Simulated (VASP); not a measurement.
These are rev-vdW-DF2, VASP's PBE PAW potentials (set 64) (plane waves; VASP) values and carry that method's errors.

A VASP calculation is set up with these files.

**INCAR**
```
# general
SYSTEM   = FePt
PREC     = Accurate
ENCUT    = 520
LREAL    = .FALSE.
LASPH    = .TRUE.
ICHARG   = 11

# electronic loop
EDIFF    = 1E-7
NELM     = 100
ALGO     = Normal
LMAXMIX  = 6

# smearing
ISMEAR   = 0
SIGMA    = 0.05

# functional
GGA      = MK
LUSE_VDW = .TRUE.
AGGAC    = 0.0
PARAM1   = 0.1234568
PARAM2   = 0.7114
ZAB_VDW  = -1.8867

# spin
ISPIN    = 2
MAGMOM   = 2.9 0.3

# output
LWAVE    = .FALSE.
LCHARG   = .FALSE.
LORBIT   = 11
```

**POSCAR**
```
FePt
2.7085020
  1.0000001103   0.0000000000   0.0000000000
  0.0000000000   1.0000001103   0.0000000000
  0.0000000000   0.0000000000   1.3807648129
Fe Pt
1 1
Direct
  1.0000000000   0.0000000000   0.0000000000
  0.5000000000   0.5000000000   0.5000000000
```

### KPOINTS
```
k-points along high-symmetry lines
10
Line-mode
Reciprocal
  0.000000   0.000000   0.000000 ! GAMMA
  0.000000   0.500000   0.000000 ! X

  0.000000   0.500000   0.000000 ! X
  0.500000   0.500000   0.000000 ! M

  0.500000   0.500000   0.000000 ! M
  0.000000   0.000000   0.000000 ! GAMMA

  0.000000   0.000000   0.000000 ! GAMMA
  0.000000   0.000000   0.500000 ! Z

  0.000000   0.000000   0.500000 ! Z
  0.000000   0.500000   0.500000 ! R

  0.000000   0.500000   0.500000 ! R
  0.500000   0.500000   0.500000 ! A

  0.500000   0.500000   0.500000 ! A
  0.000000   0.000000   0.500000 ! Z

  0.000000   0.500000   0.000000 ! X
  0.000000   0.500000   0.500000 ! R

  0.500000   0.500000   0.000000 ! M
  0.500000   0.500000   0.500000 ! A
```

POTCAR, in this order: Fe Pt (PBE.64 set). Program: vasp_std. Read from the step before: CHGCAR.

Output of the run:

**OSZICAR**
```
       N       E                     dE             d eps       ncg     rms          rms(c)
DAV:   1     0.975438462205E+02    0.97544E+02   -0.88752E+03  5568   0.134E+03
DAV:   2    -0.648870981553E+01   -0.10403E+03   -0.93057E+02  5569   0.257E+02
DAV:   3    -0.963537035724E+01   -0.31467E+01   -0.30624E+01  6751   0.536E+01
DAV:   4    -0.966905825559E+01   -0.33688E-01   -0.33614E-01  6690   0.472E+00
DAV:   5    -0.967001501783E+01   -0.95676E-03   -0.95671E-03  6974   0.868E-01
DAV:   6    -0.967006310801E+01   -0.48090E-04   -0.48090E-04  7161   0.157E-01
DAV:   7    -0.967006501592E+01   -0.19079E-05   -0.19087E-05  7127   0.311E-02
DAV:   8    -0.967006511648E+01   -0.10056E-06   -0.99907E-07  6246   0.554E-03
DAV:   9    -0.967006512027E+01   -0.37901E-08   -0.46989E-08  5225   0.138E-03
   1 F= -.96700651E+01 E0= -.96689853E+01  d E =-.215970E-02  mag=     3.1869
```

### OUTCAR
```



 magnetization (x)

# of ion       s       p       d       tot
------------------------------------------
    1        0.009   0.006   2.883   2.898
    2       -0.016  -0.041   0.437   0.380
--------------------------------------------------
tot         -0.006  -0.035   3.320   3.278
```
(Selected blocks of OUTCAR.)

**OUTCAR**
```
 val. band max:        8.9166379728   @ k =   0.0000   0.5000   0.1111

 cond. band min:       8.9316860739   @ k =   0.2222   0.2222   0.5000



 spin component 1

 k-point     1 :       0.0000    0.0000    0.0000
  band No.  band energies     occupation
      1      -0.9728      1.00000
      2       2.2949      1.00000
      3       2.4403      1.00000
      4       5.2727      1.00000
      5       5.2727      1.00000
      6       5.7598      1.00000
      7       6.6801      1.00000
      8       6.7911      1.00000
      9       8.1814      1.00000
     10       8.3251      1.00000
     11       8.3251      1.00000
     12      10.8198      0.00000
     13      18.3016      0.00000
     14      20.5101      0.00000
     15      20.5101      0.00000

 k-point     2 :       0.0000    0.0556    0.0000
  band No.  band energies     occupation
      1      -0.8907      1.00000
      2       2.3421      1.00000
      3       2.4939      1.00000
      4       5.2366      1.00000
      5       5.2961      1.00000
      6       5.7826      1.00000
      7       6.6594      1.00000
      8       6.7902      1.00000
      9       8.0362      1.00000
     10       8.1064      1.00000
     11       8.3039      1.00000
     12      11.1862      0.00000
     13      18.2435      0.00000
     14      20.0694      0.00000
     15      20.6627      0.00000

 k-point     3 :       0.0000    0.1111    0.0000
  band No.  band energies     occupation
      1      -0.6497      1.00000
      2       2.4586      1.00000
      3       2.6733      1.00000
      4       5.1302      1.00000
      5       5.3655      1.00000
      6       5.8421      1.00000
      7       6.6003      1.00000
      8       6.7960      1.00000
      9       7.4498      1.00000
     10       7.8982      1.00000
     11       8.2411      1.00000
     12      12.0079      0.00000
     13      17.9403      0.00000
     14      19.1850      0.00000
...
```

The density is held fixed in this step, so its total energy and stress have no physical meaning. The occupations, and with them the printed moments, come from the k-points of the path alone and can differ from those on a full mesh. FePt is a metal: the "val. band max" and "cond. band min" are only the highest filled and lowest empty levels at these k-points, not the edges of a gap. Unless said otherwise, spin-orbit coupling is left out, though it shifts the bands of the heavy elements here.

The compound is FePt in the L1_0 structure. It was relaxed first.
